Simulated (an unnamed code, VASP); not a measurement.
# WS2 (armchair WS2 ribbon N=9 bare edges): VASP beside the unnamed code, part 3 of 3

One calculation is typed for both programs; each brings its own data sets. How far apart do they land? Of the first pair: The structure shown is the start of the unnamed-code relaxation below; VASP solves that cell, so the two are compared at the walk's first step.

VASP 6.6.1 and the unnamed code.

So far. Step 4 (Comparison): The forces differ by 35 meV/Å r.m.s., which is 19.5 % of the r.m.s. force of 0.179 eV/Å (both taken over all components). Moments aren't recorded for both runs of this pair, so they may hold unlike magnetic states. Step 5 (unnamed code: relaxation, PBE): This is the run of step 2 again, met here at its other cell.

### 6. VASP: single point, PBE, relaxed atoms in a fixed cell, pair 2

Level of this step: PBE, zero-moment start; plane waves and PAW (W, S) (VASP).

The same cell, functional, mesh and smearing now go to VASP, with its own data sets.

File INCAR:

```
SYSTEM = WS2
PREC = Accurate
ENCUT = 600
EDIFF = 1E-06
NELM = 200
ISMEAR = -1
SIGMA = 0.05
LREAL = .FALSE.
ALGO = Normal
GGA = PE
NBANDS = 100
ISPIN = 2
MAGMOM = 0 -0 0 -0 0 0 -0 -0 0 -0 -0 -0 -0 -0 -0 -0 -0 -0 -0 0 0 -0 -0 -0 -0 0 0
LASPH = .TRUE.
LMAXMIX = 4
LORBIT = 11
LWAVE = .FALSE.
LCHARG = .FALSE.
ISIF = 2
GGA_COMPAT = .FALSE.
KPAR = 4
```

File POSCAR:

```
WS2
1.0
   19.7200000000      0.0000000000      0.0000000000
    0.0000000000     10.1400000000      0.0000000000
    0.0000000000      0.0000000000      5.5919894022
W S
9 18
Direct
    0.1920430387      0.5000000000      0.0359443368
    0.3383792298      0.5000000000      0.9923096030
    0.5000000000      0.5000000000      0.0023143771
    0.6616207702      0.5000000000      0.9923096030
    0.8079569613      0.5000000000      0.0359443368
    0.2533104722      0.5000000000      0.5121590327
    0.4198458968      0.5000000000      0.5013930341
    0.5801541032      0.5000000000      0.5013930341
    0.7466895278      0.5000000000      0.5121590327
    0.1737482106      0.6567120012      0.3218089992
    0.1737482106      0.3432879988      0.3218089992
    0.3369552753      0.6502373251      0.3334643390
    0.3369552753      0.3497626749      0.3334643390
    0.5000000000      0.6550374460      0.3336995300
    0.5000000000      0.3449625540      0.3336995300
    0.6630447247      0.6502373251      0.3334643390
    0.6630447247      0.3497626749      0.3334643390
    0.8262517894      0.6567120012      0.3218089992
    0.8262517894      0.3432879988      0.3218089992
    0.2594537813      0.6606842605      0.8232859515
    0.2594537813      0.3393157395      0.8232859515
    0.4197976562      0.6545933123      0.8331093472
    0.4197976562      0.3454066877      0.8331093472
    0.5802023438      0.6545933123      0.8331093472
    0.5802023438      0.3454066877      0.8331093472
    0.7405462187      0.6606842605      0.8232859515
    0.7405462187      0.3393157395      0.8232859515
```

File KPOINTS:

```
Automatic mesh
0
Gamma
1 1 11
0 0 0
```

The projector-augmented-wave data sets are W and S (PBE family, release 64).

Launch:

```
$ mpirun -np 4 vasp_std
```

The program printed:

```text
[banner, memory and clock lines left out]
running    4 mpi-ranks, on    1 nodes
[...]
[... a notice as in an earlier step ...]

 LDA part: xc-table for (Slater+PW92), standard interpolation
 POSCAR, INCAR and KPOINTS ok, starting setup
[...]
entering main loop
       N       E                     dE             d eps       ncg     rms          rms(c)
DAV:   1     0.120129662420E+04    0.12013E+04   -0.65913E+04  2400   0.145E+03
DAV:   2    -0.482539812469E+02   -0.12496E+04   -0.12088E+04  3504   0.269E+02
DAV:   3    -0.214200457620E+03   -0.16595E+03   -0.16397E+03  2800   0.104E+02
DAV:   4    -0.220939925036E+03   -0.67395E+01   -0.66959E+01  3304   0.223E+01
[...]
DAV:  24    -0.204981749737E+03   -0.72741E-05   -0.65770E-07  1936   0.157E-03    0.221E-03
DAV:  25    -0.204981752324E+03   -0.25873E-05   -0.29257E-07  1760   0.103E-03    0.181E-03
DAV:  26    -0.204981753186E+03   -0.86255E-06   -0.14867E-07  1696   0.764E-04
   1 F= -.20498175E+03 E0= -.20497827E+03  d E =-.695751E-02  mag=     0.0000
```

From OUTCAR (step 6):

```text
  Total       -2.0558250     -1.4417062    -12.8175500      0.0000000      0.0000000      0.0000000
  in kB       -2.9456797     -2.0657423    -18.3655694      0.0000000      0.0000000      0.0000000
  external PRESSURE =      -7.7923305 kB  Pullay stress =       0.0000000 kB

 POSITION                                       TOTAL-FORCE (eV/Angst)
 -----------------------------------------------------------------------------------
      3.78709      5.07000      0.20100         0.109988      0.000000      0.032196
      6.67284      5.07000      5.54898        -0.026840      0.000000     -0.019406
      9.86000      5.07000      0.01294         0.000000      0.000000     -0.000548
     13.04716      5.07000      5.54898         0.026840      0.000000     -0.019406
     15.93291      5.07000      0.20100        -0.109988      0.000000      0.032196
      4.99528      5.07000      2.86399         0.016812      0.000000     -0.019106
      8.27936      5.07000      2.80378         0.006594      0.000000      0.009350
     11.44064      5.07000      2.80378        -0.006594      0.000000      0.009350
     14.72472      5.07000      2.86399        -0.016812      0.000000     -0.019106
      3.42631      6.65906      1.79955         0.023553     -0.037544     -0.004495
      3.42631      3.48094      1.79955         0.023553      0.037544     -0.004495
      6.64476      6.59341      1.86473        -0.009270     -0.071959      0.000342
      6.64476      3.54659      1.86473        -0.009270      0.071959      0.000342
      9.86000      6.64208      1.86604         0.000000     -0.068107      0.000503
[...]
-----------------------------------------------------------------------------------
    total drift:                                0.000000      0.000000      0.003347

  FREE ENERGIE OF THE ION-ELECTRON SYSTEM (eV)
  ---------------------------------------------------
  free  energy   TOTEN  =      -204.9817531863 eV

  energy  without entropy=     -204.9747956723  energy(sigma->0) =     -204.97827443

 magnetization (x)
# of ion       s       p       d       tot
------------------------------------------
    1       -0.000  -0.000  -0.000  -0.000
    2        0.000   0.000   0.000   0.000
    3        0.000  -0.000  -0.000  -0.000
    4        0.000   0.000   0.000   0.000
    5       -0.000  -0.000  -0.000  -0.000
    6       -0.000  -0.000   0.000   0.000
    7       -0.000  -0.000   0.000   0.000
    8       -0.000  -0.000   0.000   0.000
    9       -0.000  -0.000   0.000   0.000
   10        0.000  -0.000   0.000  -0.000
   11        0.000  -0.000   0.000  -0.000
   12       -0.000  -0.000   0.000  -0.000
   13       -0.000  -0.000   0.000  -0.000
[...]
--------------------------------------------------
tot          0.000  -0.000   0.000   0.000

[... 1 part as in an earlier step ...]

[... 2 further parts left out ...]
[key lines of the parts left out:]
E-fermi :  -0.2479
```

### 7. Differences

What differs besides the data sets and the points named for the pairs above, as far as they apply: the data sets hold 234 valence electrons in the unnamed code (on its default PAW (the set named soft_2) files) and 162 in VASP; the cutoff is 420 eV in the unnamed code and 600 eV in VASP. Total energies have different zeros and are not compared.

Compared:

```tsv
quantity	unnamed code	VASP	difference
pressure (GPa)	-0.50	-0.78	+0.28
```

Forces on 7 of the 27 atoms, those with the largest forces and the largest differences (eV/Å; atoms numbered as in POSCAR):

```tsv
atom	unnamed code x, y, z	VASP x, y, z
W1	0.007, 0.000, 0.011	0.110, 0.000, 0.032
W5	-0.007, 0.000, 0.011	-0.110, 0.000, 0.032
S12	-0.001, -0.001, 0.003	-0.009, -0.072, 0.000
S13	-0.001, 0.001, 0.003	-0.009, 0.072, 0.000
S15	0.000, 0.001, 0.000	0.000, 0.068, 0.001
S16	0.001, -0.001, 0.003	0.009, -0.072, 0.000
S17	0.001, 0.001, 0.003	0.009, 0.072, 0.000
```

The forces differ by 34 meV/Å r.m.s., where the r.m.s. force is 0.004 eV/Å in the unnamed code and 0.035 eV/Å in VASP: the atoms lie near their places of rest in the unnamed code, so a percentage would say little (all taken over all components).

### 8. Summary of results

```
r.m.s. force difference (single point, PBE, start cell, pair 1)                    : 35 meV/Å
r.m.s. force difference (single point, PBE, relaxed atoms in a fixed cell, pair 2) : 34 meV/Å
```

**Reading.** The r.m.s. force difference is 35 meV/Å (single point, PBE, start cell, pair 1), beyond the 12 meV/Å picked in this series as the mark of a large difference. The data sets hold unlike numbers of valence electrons (234 in the unnamed code and 162 in VASP), so part of the differences may come from the potentials. What causes the difference of the single point, PBE, start cell, pair 1 pair stays open here. What causes the difference of the single point, PBE, relaxed atoms in a fixed cell, pair 2 pair stays open here. How closely two codes agree says nothing of how well the functional describes the real material.

[Lines on the potential files, build, host, timing and source positions are cut from VASP's logs without a mark.]

[Logs are printed without paths, hosts, clocks, repeated set-up lines and the standing remarks that a program may print on its own settings, such as how far it seeks lower states.]

[Hosts, paths, dates, database ids (printed as entryN), source tags and the programs' standing remarks are cut or masked in the printed files.]

[VASP runs that did not converge can be left out without a line of their own.]
